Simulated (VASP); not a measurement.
Consider the following.

```yaml
crystal:
  lattice:
    - [1.55551, -2.82996, 0.00000]
    - [1.55551, 2.82996, 0.00000]
    - [0.00000, 0.00000, 5.06456]
  atoms:
    - { symbol: Hf, position: [0.33333, 0.66667, 0.25000] }
    - { symbol: Hf, position: [0.68599, 0.35266, 0.75000] }
```

Computed with PBE GGA, VASP's PBE PAW potentials (set 64) (plane waves; VASP). Run with 400 eV cut-off, 12×12×7 Γ-centred mesh, first-order Methfessel-Paxton smearing of 0.10 eV, potentials Hf_pv.

**Question.** Which forces act on the atoms, in eV/Å?

**Answer.** 
```
atom      Fx      Fy     Fz
----  ------  ------  -----
Hf1    0.137  -0.123  0.000
Hf2   -0.137   0.123  0.000
```

**Question.** Give the stress tensor in GPa (positive for a compressed cell).

**Answer.** 
```
 4.61  -0.64   0.00
-0.64  -2.51   0.00
 0.00   0.00   0.08
```
The pressure is its mean diagonal, 0.72 GPa.

The compound is Hf in the hcp structure. The cell was not relaxed at this level, atoms are displaced from their ideal sites.
